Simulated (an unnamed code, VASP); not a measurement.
## Cross-check of Al (Al wire of staggered 4-rings) between VASP and the unnamed code

Wanted: the spread between two codes on one cell, functional and k mesh. Of the first pair: The structure shown is the start of the unnamed-code relaxation below; VASP solves that cell, so the two are compared at the walk's first step.

Method: plane waves, with VASP 6.6.1 beside it; PBE, in the unnamed code.

## Step 1: The starting structure

The cell holds 8 atoms: 8 Al. Its edges and angles: a = 10.759 Å, b = 10.759 Å, c = 4.685 Å, α = 90.0°, β = 90.0°, γ = 90.0°. Vacuum lies along a and b. The structure's axis is c.

## Step 2: unnamed code: relaxation, PBE

The unnamed code runs on its default PAW (the set named soft_2) files.

The two programs are compared at the cell with which this relaxation starts, whose forces are those of its first step.

File input.yaml:

```yaml
crystal:
  lattice:
    - [10.759, 0.0, 0.0]
    - [0.0, 10.759, 0.0]
    - [0.0, 0.0, 4.6850066894]
  atoms:
    - { symbol: Al, position: [0.316014499, 0.500009295, 0.0] }
    - { symbol: Al, position: [0.500009295, 0.68400409, 0.0] }
    - { symbol: Al, position: [0.500009295, 0.316014499, 0.0] }
    - { symbol: Al, position: [0.68400409, 0.500009295, 0.0] }
    - { symbol: Al, position: [0.369905327, 0.630113262, 0.5] }
    - { symbol: Al, position: [0.369905327, 0.369905327, 0.5] }
    - { symbol: Al, position: [0.630113262, 0.630113262, 0.5] }
    - { symbol: Al, position: [0.630113262, 0.369905327, 0.5] }
kpoints:
  mp_grid: { grid: [1, 1, 18] }
scf:
  occupations: { method: fermi_dirac, width: 0.05 }
hamiltonian:
  xc: pbe
relax:
  cell: { fix: [a, b, alpha, beta, gamma] }
  max_steps: 60
```

Run with:

```bash
$ dft run input.yaml --threads 8 --pin off --max-ram 16384MiB --backend cpu --events-out ev --progress --plain --runs-dir out
```

Numbers of over 12 decimals in the logs are rounded to 6 here.

Log:

```text
Engine: dft, aarch64-unknown-linux-gnu
Pseudopotentials: kind: paw
Pseudopotential: Al, paw, valence charge 3, recommended cutoff 420 eV (normal), Al.paw
Functional definition: PBE
  parameter kappa = 0.804
  parameter beta = 0.066725
  exchange = pbe_x(kappa = kappa, mu = beta*pi^2/3)
  correlation = pbe_c(beta = beta)
Crystal: 8 atoms, lattice volume = 542.318 Å³
Basis set: ecut = 420 eV, 10555 PW (Γ), exchange–correlation on 144×144×64 points (8 copies of the dense FFT grid, shifted against one another)
Bands: 20, of which v1, the nominal top of the filled ones, is band 12 counted from 1 (11 counted from 0)
Symmetry: 16 space group operations
Space group: P4/mmm (ITA 123), of the structure as read, at distance tolerance 8.2e-5 Å
k-points: 10 of 18
Non-local potential: Al, projectors of the file, l = 0: 2, l = 1: 2, l = 2: 1
PAW form: soft (Blöchl's): semilocal exchange-correlation on the pseudo side does not see the compensation charge
PAW one-centre angular grid: Al, 110 points (default); XC on 64 Gauss nodes
Initial density: superposition of atomic densities (neutral atoms: chi_scale 0, normalization atom), corrected by the library's trained network
Initial wavefunctions: pseudopotential atomic-orbital guess
Functional: x = pbe(κ = 0.804, μ = 0.219515), c = pbe(β = 0.066725)
SCF iter   1: F=—  HF=-4293.357354 eV  |F-HF|=—  |Δ(HF+E_count)|=         —  Δρ=1.90e-3  dr2=3.55e-2  ethr=1.77e-3  ⟨swp⟩=9.1  Hψ=1399  notcnv=0
preconditioner: auto → LDOS  [metal: Δε(μ)=0.105 eV  Ē_g=5.078 eV  σ=0.050 eV  W_gap=0.46  n_scr=38 (ndim 8)  ℏωp=7.8 eV  f_vac=0.439  D(μ)=4.92/eV (n_scr^D=12)  β→1.0]
SCF iter   2: F=—  HF=-4293.353804 eV  |F-HF|=—  |Δ(HF+E_count)|=   3.55e-3  Δρ=5.26e-4  dr2=6.15e-3  ethr=1.48e-4  ⟨swp⟩=3.2  Hψ=466  notcnv=0
SCF iter   3: F=—  HF=-4293.354155 eV  |F-HF|=—  |Δ(HF+E_count)|=   3.51e-4  Δρ=2.66e-4  dr2=8.67e-4  ethr=2.56e-5  ⟨swp⟩=2.0  Hψ=352  notcnv=0
SCF iter   4: F=—  HF=-4293.354235 eV  |F-HF|=—  |Δ(HF+E_count)|=   7.99e-5  Δρ=7.65e-5  dr2=6.58e-5  ethr=3.61e-6  ⟨swp⟩=2.4  Hψ=334  notcnv=0
SCF iter   5: F=—  HF=-4293.354126 eV  |F-HF|=—  |Δ(HF+E_count)|=   1.10e-4  Δρ=2.48e-5  dr2=7.25e-6  ethr=2.74e-7  ⟨swp⟩=2.7  Hψ=325  notcnv=0
SCF iter   6: F=—  HF=-4293.354125 eV  |F-HF|=—  |Δ(HF+E_count)|=   1.36e-7  Δρ=4.65e-6  dr2=2.35e-7  ethr=3.02e-8  ⟨swp⟩=2.6  Hψ=326  notcnv=0
SCF iter   7: F=-4293.354125 eV  HF=-4293.354125 eV  |F-HF|=7.73e-11  |Δ(HF+E_count)|=  4.24e-10  Δρ=6.15e-7  dr2=3.38e-9  ethr=4.17e-10  ⟨swp⟩=5.0  Hψ=697  notcnv=0
SCF 1 converged in 7 iterations: F = -4293.354125 eV  dr2 = 3.38e-9
  greatest PAW one-centre occupation: 0.488 electrons in one spin orbital (limit 2), on the Al atom at site 3 (counted from 0), in its partial waves of l = 0
relax step   1: F+E_penalty+E_count = -4293.35412538 eV  Δ(F+E_penalty+E_count) = +0.000e0 eV  max|allowed force component| = 5.844e-2 eV/Å  Δτ_max = 0.0000 Å  P = -0.791 GPa  Ω = 542.318 Å³  fix = [a, b, alpha, beta, gamma]  reactions: a -0.220, b -0.220 GPa  (7 SCF iters, dr2 threshold 1.00e-7 eV, accepted)
[...]
relax step   4: F+E_penalty+E_count = -4293.57617499 eV  Δ(F+E_penalty+E_count) = -5.446e-3 eV  max|allowed force component| = 5.915e-3 eV/Å  Δτ_max = 0.0379 Å  P = -0.093 GPa  Ω = 510.600 Å³  energy of the carried Pulay correction = +2.880e-3 eV  fix = [a, b, alpha, beta, gamma]  reactions: a -0.090, b -0.090 GPa  (5 SCF iters, dr2 threshold 4.89e-7 eV, accepted)
[...]
relax step   5: F+E_penalty+E_count = -4293.57783202 eV  Δ(F+E_penalty+E_count) = -1.657e-3 eV  max|allowed force component| = 1.846e-2 eV/Å  Δτ_max = 0.0045 Å  P = -0.081 GPa  Ω = 509.221 Å³  energy of the carried Pulay correction = +3.009e-3 eV  fix = [a, b, alpha, beta, gamma]  reactions: a -0.053, b -0.053 GPa  (5 SCF iters, dr2 threshold 2.51e-8 eV, accepted)
[...]
relax step   6: F+E_penalty+E_count = -4293.58106022 eV  Δ(F+E_penalty+E_count) = -3.228e-3 eV  max|allowed force component| = 5.747e-4 eV/Å  Δτ_max = 0.0128 Å  P = -0.051 GPa  Ω = 506.008 Å³  energy of the carried Pulay correction = +3.311e-3 eV  fix = [a, b, alpha, beta, gamma]  reactions: a -0.102, b -0.102 GPa  (5 SCF iters, dr2 threshold 4.81e-8 eV, accepted)
[...]
relax step   7: F+E_penalty+E_count = -4293.57925778 eV  Δ(F+E_penalty+E_count) = +1.802e-3 eV  max|allowed force component| = 6.322e-4 eV/Å  Δτ_max = 0.0000 Å  P = -0.059 GPa  Ω = 506.008 Å³  fix = [a, b, alpha, beta, gamma]  reactions: a -0.107, b -0.107 GPa  stress off target by 3.62e-2 GPa on what of the cell is left free  SCF on the basis re-selected at this cell (its energy is not comparable with the rows above)  (5 SCF iters)
basis re-selected at this cell: Δ(F+E_penalty+E_count) = +1.802e-3 eV, ΔP = -0.008 GPa vs the last step (what re-selecting the basis moved, of the pressure what is left beyond the Pulay correction that the steps carried, after the strain that the cell walked since its last selection, with what the two solves' SCF thresholds leave and, on support functions, any second-order correction that the steps lacked; it is no measure of the basis error at this ecutwfc). The dense FFT grid was sized anew with the basis: this SCF ran on 72×72×30 points, the steps before it on 72×72×32, so part of this shift can come from that change (see relax.cell in the input reference). [rest of the remark cut]
SCF converged after 5 iterations
Free energy (F): -4293.579258 eV
Harris-Foulkes:  -4293.579258 eV  (|F-HF|=1.00e-11)
Internal energy: -4293.523093 eV  (E = F + TS)
E sigma→0 (E₀):  -4293.551175 eV
Entropy (-TS):   -0.056165 eV (-7.021 meV/atom)
Fermi energy:    -0.720120 eV
--- Per-component energies (eV) ---
  E_band       = -104.957424
  E_kinetic    = 162.494605
  E_local      = -1105.044100  (includes V_loc(G=0)·N_el)
  E_nonlocal   = 87.906925
  E_hartree    = 496.502291
  E_xc         = -304.807983
  E_vxc        = -213.748320  (∫ρ·V_xc dr)
  E_paw        = -3738.840471  (= ΣΔE_a)
  E_vpaw       = -29.570963  (= ΣTr[D̂ρ^β])
  E_aug_tail   = -0.000016  (compensation charges beyond the density's cutoff)
  E_ewald      = 108.265656
  E_smearing   = -0.056165  (= −TS)
  E_closure    = -0.000000  (closes the sum)
  Σ components = -4293.579258   (vs F -4293.579258, Δ=0.00e0)
--- Forces (eV/Å), atoms counted from 1 ---
  atom   1  Al     0.00063219     0.00000000     0.00000000
  atom   2  Al    -0.00000000    -0.00063219     0.00000000
  atom   3  Al    -0.00000000     0.00063219     0.00000000
  atom   4  Al    -0.00063219     0.00000000     0.00000000
  atom   5  Al    -0.00035637     0.00035637     0.00000000
  atom   6  Al    -0.00035637    -0.00035637     0.00000000
  atom   7  Al     0.00035637     0.00035637     0.00000000
  atom   8  Al     0.00035637    -0.00035637     0.00000000
  max |Σ_I F_I| component: 2.71e-19 eV/Å
--- Stress (GPa, compression-positive) ---
       -0.106882       0.000000      -0.000000
        0.000000      -0.106882       0.000000
       -0.000000       0.000000       0.036240
  P = ⅓ Tr σ = -0.0592 GPa (-0.592 kbar)
--- Relaxed structure (6 steps of the walk, 6 accepted, 1 SCFs on fresh bases) ---
  F+E_penalty+E_count = -4293.57925778 eV   max|allowed force component| = 6.322e-4 eV/Å   (the final SCF, on the basis selected at the relaxed cell)
  cell:  # Å, volume = 506.0085 Å³
    - [10.759, 0.0, 0.0]
    - [0.0, 10.759, 0.0]
    - [0.0, 0.0, 4.371334]
  atoms:
    - { symbol: Al, position: [0.310154, 0.500009294625, 0.0] }
    - { symbol: Al, position: [0.500009294625, 0.689864, 0.0] }
    - { symbol: Al, position: [0.500009294625, 0.310154, 0.0] }
    - { symbol: Al, position: [0.689864, 0.500009294625, 0.0] }
    - { symbol: Al, position: [0.364647, 0.635371, 0.500000] }
    - { symbol: Al, position: [0.364647, 0.364647, 0.500000] }
    - { symbol: Al, position: [0.635371, 0.635371, 0.500000] }
    - { symbol: Al, position: [0.635371, 0.364647, 0.500000] }
```

Wall time 8.5 s (8 threads of Arm Neoverse V1, shared host).

## Step 3: VASP: single point, PBE, start cell, pair 1

The same cell, functional, mesh and smearing now go to VASP, with its own data sets.

Lines of VASP's logs that name or quote its potential files are left out.

File INCAR:

```
SYSTEM = Al
PREC = Accurate
ENCUT = 400
EDIFF = 1E-06
NELM = 120
ISMEAR = -1
SIGMA = 0.05
LREAL = .FALSE.
ALGO = Normal
GGA = PE
NBANDS = 20
LORBIT = 11
LWAVE = .FALSE.
LCHARG = .FALSE.
ISIF = 2
LASPH = .TRUE.
GGA_COMPAT = .FALSE.
KPAR = 2
```

File POSCAR:

```
Al
1.0
   10.7590000000      0.0000000000      0.0000000000
    0.0000000000     10.7590000000      0.0000000000
    0.0000000000      0.0000000000      4.6850070000
Al
8
Direct
    0.3160144995      0.5000092945      0.0000000000
    0.5000092945      0.6840040896      0.0000000000
    0.5000092945      0.3160144995      0.0000000000
    0.6840040896      0.5000092945      0.0000000000
    0.3699052886      0.6301133005      0.4999998933
    0.3699052886      0.3699052886      0.4999998933
    0.6301133005      0.6301133005      0.4999998933
    0.6301133005      0.3699052886      0.4999998933
```

File KPOINTS:

```
Automatic mesh
0
Gamma
1 1 18
0 0 0
```

PAW data sets: Al (PBE family, release 64).

Run with:

```bash
$ mpirun -np 2 vasp_std
```

Log:

```text
[banner, memory and clock lines left out]
running    2 mpi-ranks, on    1 nodes
 distrk:  each k-point on    1 cores,    2 groups
 distr:  one band on    1 cores,    1 groups

 POSCAR found type information on POSCAR Al
 POSCAR found :  1 types and       8 ions
 LDA part: xc-table for (Slater+PW92), standard interpolation
 POSCAR, INCAR and KPOINTS ok, starting setup
 FFT: planning ... GRIDC
 FFT: planning ... GRID_SOFT
 FFT: planning ... GRID
 WAVECAR not read
 entering main loop
       N       E                     dE             d eps       ncg     rms          rms(c)
DAV:   1     0.581237029869E+02    0.58124E+02   -0.58676E+03   400   0.652E+02
DAV:   2    -0.210009178902E+02   -0.79125E+02   -0.77256E+02   568   0.109E+02
DAV:   3    -0.250134179414E+02   -0.40125E+01   -0.39270E+01   484   0.263E+01
DAV:   4    -0.251782508771E+02   -0.16483E+00   -0.16425E+00   604   0.660E+00
DAV:   5    -0.251831179466E+02   -0.48671E-02   -0.48651E-02   660   0.101E+00    0.449E+00
DAV:   6    -0.236667964461E+02    0.15163E+01   -0.31336E+00   428   0.500E+00    0.216E+00
DAV:   7    -0.233713579527E+02    0.29544E+00   -0.75248E-01   456   0.274E+00    0.864E-01
DAV:   8    -0.232991208558E+02    0.72237E-01   -0.12044E-01   560   0.134E+00    0.288E-01
DAV:   9    -0.232877665962E+02    0.11354E-01   -0.28080E-02   456   0.526E-01    0.157E-01
DAV:  10    -0.232910207207E+02   -0.32541E-02   -0.49991E-03   472   0.302E-01    0.896E-02
DAV:  11    -0.232982179178E+02   -0.71972E-02   -0.46949E-03   416   0.317E-01    0.416E-02
DAV:  12    -0.233005371170E+02   -0.23192E-02   -0.62179E-04   452   0.139E-01    0.316E-02
DAV:  13    -0.233015697756E+02   -0.10327E-02   -0.23767E-04   464   0.724E-02    0.156E-02
DAV:  14    -0.233016097036E+02   -0.39928E-04   -0.41613E-05   472   0.309E-02    0.587E-03
DAV:  15    -0.233016167160E+02   -0.70124E-05   -0.11125E-05   532   0.185E-02    0.205E-03
DAV:  16    -0.233016160830E+02    0.63304E-06   -0.12778E-06   336   0.527E-03
   1 F= -.23301616E+02 E0= -.23279850E+02  d E =-.435322E-01
```

(Part 1 of 2 ends here.)

[Lines on the potential files, build, host, timing and source positions are cut from VASP's logs without a mark.]

[Logs are printed without paths, hosts, clocks, repeated set-up lines and the standing remarks that a program may print on its own settings, such as how far it seeks lower states.]

[Hosts, paths, dates, database ids (printed as entryN), source tags and the programs' standing remarks are cut or masked in the printed files.]

[VASP runs that did not converge can be left out without a line of their own.]
